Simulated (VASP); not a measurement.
Data:

```
Y
1.0
    1.87840    -3.21579     0.00000
    1.87840     3.21579     0.00000
    0.00000     0.00000     5.78672
Y
2
Direct
  0.33333   0.66667   0.25000
  0.68622   0.35288   0.75000
```

These are PBE GGA, VASP's PBE PAW potentials (set 64) (plane waves; VASP 6.6.1) values and carry that method's errors. Numerical set-up: 400 eV cut-off, 10×10×6 Γ-centred mesh, first-order Methfessel-Paxton smearing of 0.10 eV, potentials Y_sv.

Q: Give the force on each atom (eV/Å).

A: 
```json
[
 {"atom": "Y1", "Fx": "0.093", "Fy": "0.010", "Fz": "0.000"},
 {"atom": "Y2", "Fx": "-0.093", "Fy": "-0.010", "Fz": "0.000"}
]
```

Q: Give the stress tensor in GPa (positive for a compressed cell).

A: 
```
-2.78  -0.21   0.00
-0.21  -2.17   0.00
 0.00   0.00  -2.55
```
The pressure is its mean diagonal, -2.50 GPa.

The compound is Y in the hcp structure. The cell was not relaxed at this level, atoms are displaced from their ideal sites.
